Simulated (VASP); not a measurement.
Magnetocrystalline anisotropy of MnAs (NiAs type) from spin-orbit runs on the fixed collinear density, with SAXIS along Cartesian [0 0 1] and [1 0 0].

Consider the following.

```yaml
crystal:
  lattice:
    - [1.82314, -3.15777, 0.00000]
    - [1.82314, 3.15777, 0.00000]
    - [0.00000, 0.00000, 5.49657]
  atoms:
    - { symbol: Mn, position: [0.00000, 0.00000, 0.50000] }
    - { symbol: Mn, position: [0.00000, 0.00000, 0.00000] }
    - { symbol: As, position: [0.33333, 0.66667, 0.25000] }
    - { symbol: As, position: [0.66667, 0.33333, 0.75000] }
```

All values below come from PBE GGA with spin-orbit coupling, VASP's PBE PAW potentials (set 64) (plane waves; VASP 6.6.1). Settings: 400 eV cut-off, 11×11×6 Γ-centred mesh, tetrahedra with Blöchl corrections, potentials Mn_pv As.

Such energies are good to about 0.2 meV per cell.

Problem. Which of the two axes is easier, and by how much?

Solution. [1 0 0] is easier, by 0.5 meV per cell.

The compound is MnAs in the NiAs type structure. It was relaxed first, which changed the volume by -7 %.
